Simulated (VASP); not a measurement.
# LaGe (Cmcm) in VASP: notebook, part 2 of 2

VASP 6.6.1.

**4. Single point, PBEsol (27.01 Å³/atom)**

This run uses another cell than the first one, of 27.01 Å³/atom.

INCAR reads:

```
SYSTEM = LaGe
PREC = Accurate
ENCUT = 500
EDIFF = 1E-6
ISMEAR = 0
SIGMA = 0.05
LREAL = .FALSE.
LASPH = .TRUE.
NELM = 200
ALGO = Normal
ISIF = 2
LWAVE = .FALSE.
LCHARG = .TRUE.
GGA = PS
LELF = .TRUE.
LVHAR = .TRUE.
NBANDS = 33
GGA_COMPAT = .FALSE.
LMAXMIX = 6
```

KPOINTS reads:

```
Automatic mesh
0
G
  8 8 8
  0 0 0
```

POSCAR reads:

```
LaGe
1.0
    2.3077411050     -5.6816382136      0.0000000000
    2.3077411050      5.6816382136      0.0000000000
    0.0000000000      0.0000000000      4.1199323848
La Ge
2 2
Direct
    0.8622988948      0.1377011052      0.2500000000
    0.1377011052      0.8622988948      0.7500000000
    0.5771618636      0.4228381364      0.2500000000
    0.4228381364      0.5771618636      0.7500000000
```

Potentials or basis: VASP PAW PBE potentials, release 64 (La, Ge_d).

Started as:

```console
$ cat potpaw_PBE.64/La/POTCAR potpaw_PBE.64/Ge_d/POTCAR > POTCAR
$ mpirun -np 1 vasp_std > vasp.out
```

OUTCAR:

```text
SYSTEM = LaGe
   PREC = Accurate
   ENCUT = 500
   EDIFF = 1E-6
   ISMEAR = 0
   LREAL = .FALSE.
   LASPH = .TRUE.
   NELM = 200
   ISIF = 2
   GGA = PS

 ion  position               nearest neighbor table
   1  0.862  0.138  0.250-   4 3.17   4 3.17   4 3.17   4 3.17   3 3.24
   2  0.138  0.862  0.750-   3 3.17   3 3.17   3 3.17   3 3.17   4 3.24
   3  0.577  0.423  0.250-   4 2.71   4 2.71   2 3.17   2 3.17   2 3.17   2 3.17   1 3.24
   4  0.423  0.577  0.750-   3 2.71   3 2.71   1 3.17   1 3.17   1 3.17   1 3.17   2 3.24

  LATTYP: Found a base centered orthorhombic cell.
 ALAT       =     4.6154822100
 B/A-ratio  =     2.4619911659
 C/A-ratio  =     0.8926331415

  Lattice vectors:

 A1 = (   2.3077411050,  -5.6816382136,   0.0000000000)
 A2 = (   2.3077411050,   5.6816382136,   0.0000000000)
 A3 = (   0.0000000000,   0.0000000000,   4.1199323848)

Analysis of symmetry for initial positions (statically):
=====================================================================
 Subroutine PRICEL returns:
 Original cell was already a primitive cell.

 Routine SETGRP: Setting up the symmetry group for a
 base centered orthorhombic supercell.

[... 174 lines left out ...]

 val. band max:        7.4892567298   @ k =  -0.2500   0.2500   0.1250
 cond. band min:       7.4942995042   @ k =   0.5000  -0.0000   0.1250
 fundamental gap:      0.0050427745
 Fermi energy:         7.4930569562

 k-point     1 :       0.0000    0.0000    0.0000
  band No.  band energies     occupation
      1     -25.1494      2.00000
      2     -25.0199      2.00000
      3     -16.6385      2.00000
      4     -16.5961      2.00000
      5     -16.5439      2.00000
      6     -16.5366      2.00000
[... 853 lines left out ...]
     32       9.5358      0.00000
     33       9.5701      0.00000

 [... further k-points ...]

------------------------ aborting loop because EDIFF is reached ----------------------------------------

  FORCE on cell =-STRESS in cart. coord.  units (eV):
  Direction    XX          YY          ZZ          XY          YZ          ZX
  --------------------------------------------------------------------------------------
  -------------------------------------------------------------------------------------
  Total       -1.7119574     -1.6783545     -1.6712792      0.0000000     -0.0000000      0.0000000
  in kB      -25.3876662    -24.8893492    -24.7844251      0.0000000     -0.0000000      0.0000000
  external PRESSURE =     -25.0204802 kB  Pullay stress =       0.0000000 kB

 VOLUME and BASIS-vectors are now :
 -----------------------------------------------------------------------------
  energy-cutoff  :      500.00
  volume of cell :      108.04
      direct lattice vectors                 reciprocal lattice vectors
     2.307741105 -5.681638214  0.000000000     0.216662085 -0.088002787  0.000000000
     2.307741105  5.681638214  0.000000000     0.216662085  0.088002787  0.000000000
     0.000000000  0.000000000  4.119932385     0.000000000  0.000000000  0.242722430

 POSITION                                       TOTAL-FORCE (eV/Angst)
 -----------------------------------------------------------------------------------
      2.30774     -4.11690      1.02998         0.000000      0.000789      0.000000
      2.30774      4.11690      3.08995         0.000000     -0.000789     -0.000000
      2.30774     -0.87681      1.02998         0.000000     -0.012356     -0.000000
      2.30774      0.87681      3.08995         0.000000      0.012356      0.000000
 -----------------------------------------------------------------------------------
    total drift:                                0.000000      0.000000     -0.000000

  FREE ENERGIE OF THE ION-ELECTRON SYSTEM (eV)
  ---------------------------------------------------
  free  energy   TOTEN  =       -23.9977314295 eV

  energy  without entropy=      -23.9919094646  energy(sigma->0) =      -23.99482045
```

OSZICAR:

```text
N       E                     dE             d eps       ncg     rms          rms(c)
DAV:   1     0.536711696967E+03    0.53671E+03   -0.20513E+04  7235   0.297E+03
DAV:   2     0.880327292968E+02   -0.44868E+03   -0.42635E+03  9306   0.570E+02
DAV:   3    -0.149038906413E+02   -0.10294E+03   -0.10143E+03  9714   0.244E+02
DAV:   4    -0.232546731569E+02   -0.83508E+01   -0.81041E+01 12126   0.671E+01
DAV:   5    -0.241038585664E+02   -0.84919E+00   -0.84443E+00 13049   0.213E+01    0.479E+00
DAV:   6    -0.240383124094E+02    0.65546E-01   -0.16660E+00 12460   0.779E+00    0.243E+00
DAV:   7    -0.239985244815E+02    0.39788E-01   -0.27093E-01 12491   0.405E+00    0.781E-01
DAV:   8    -0.239970984265E+02    0.14261E-02   -0.44717E-02 12132   0.156E+00    0.146E-01
DAV:   9    -0.239975036547E+02   -0.40523E-03   -0.42722E-03 12468   0.585E-01    0.747E-02
DAV:  10    -0.239976557477E+02   -0.15209E-03   -0.10129E-03 13036   0.235E-01    0.288E-02
DAV:  11    -0.239976975675E+02   -0.41820E-04   -0.17223E-04 13260   0.779E-02    0.201E-02
DAV:  12    -0.239977246491E+02   -0.27082E-04   -0.11052E-04 12308   0.519E-02    0.100E-02
DAV:  13    -0.239977295604E+02   -0.49113E-05   -0.24066E-05 11364   0.241E-02    0.694E-03
DAV:  14    -0.239977314260E+02   -0.18656E-05   -0.11682E-05 10676   0.170E-02    0.290E-03
DAV:  15    -0.239977314295E+02   -0.34061E-08   -0.29332E-06  9452   0.113E-02
   1 F= -.23997731E+02 E0= -.23994820E+02  d E =-.582196E-02
```

It took 4.7 min on 1 thread of Intel Xeon 6975P-C (Granite Rapids), shared host; peak memory 0.48 GiB.

Results:

| Property | Result |
| --- | --- |
| Free energy | -23.9977 eV |
| Pressure | -2.5 GPa |
| Largest force | 0.012 eV/Å |
| Band gap on the k mesh | zero (bands 25 and 26 overlap by 1.00 eV) |

Forces in eV/Å, atoms in the order of the input:
```
La   0.000  0.001  0.000
La   0.000 -0.001  0.000
Ge   0.000 -0.012  0.000
Ge   0.000  0.012  0.000
```

Levels at points of the mesh, in eV from the Fermi level:
```
           k point  band 21  band 22  band 23  band 24  band 25  band 26  band 27  band 28  band 29  band 30
(0.00, 0.00, 0.00)    -1.96    -1.86    -1.25    -1.10     0.40     0.61     1.16     1.41     1.43     1.90
(0.50, 0.00, 0.00)    -3.22    -2.28    -2.19    -1.82     0.25     0.96     1.08     1.49     1.64     1.83
(0.50, 0.50, 0.00)    -2.03    -1.62    -1.53    -0.90    -0.83     0.65     1.17     1.49     1.51     1.71
(0.00, 0.00, 0.50)    -2.79    -2.79    -2.15    -2.15    -0.49    -0.49     1.68     1.68     1.84     1.84
(0.50, 0.00, 0.50)    -2.56    -2.56    -1.37    -1.37     0.00     0.00     1.69     1.69     1.99     1.99
(0.50, 0.50, 0.50)    -3.31    -3.31    -1.71    -1.71    -0.16    -0.16     1.11     1.11     1.19     1.19
```

Caveat: the PAW data sets were made with another functional, which shifts forces and pressure a little; spin-orbit coupling is left out, which moves the levels of the heavy elements.

**5. Summary**

| cell | gap on the mesh (eV) | pressure (GPa) | largest force (eV/Å) |
| --- | --- | --- | --- |
| a = 6.107, b = 6.107, c = 4.061 Å, angles 90.0, 90.0, 136.2°, 4 atoms, atomic positions A | none | -0.7 | 0.02 |
| a = 6.094, b = 6.094, c = 4.090 Å, angles 90.0, 90.0, 135.8°, 4 atoms, atomic positions B | none | -1.3 | 0.01 |
| a = 6.132, b = 6.132, c = 4.120 Å, angles 90.0, 90.0, 135.8°, 4 atoms, atomic positions C | none | -2.5 | 0.01 |

Alike in all rows: task single point; level PBEsol; potentials or basis VASP PAW PBE potentials, release 64 (La, Ge_d); no spin polarisation; k mesh 8 × 8 × 8; cutoff (eV) 500; smearing gaussian 0.05 eV.

Caveats: the PAW data sets were made with another functional, which shifts forces and pressure a little; spin-orbit coupling is left out, which moves the levels of the heavy elements.

Absolute energies hang on the potentials; compare differences alone.
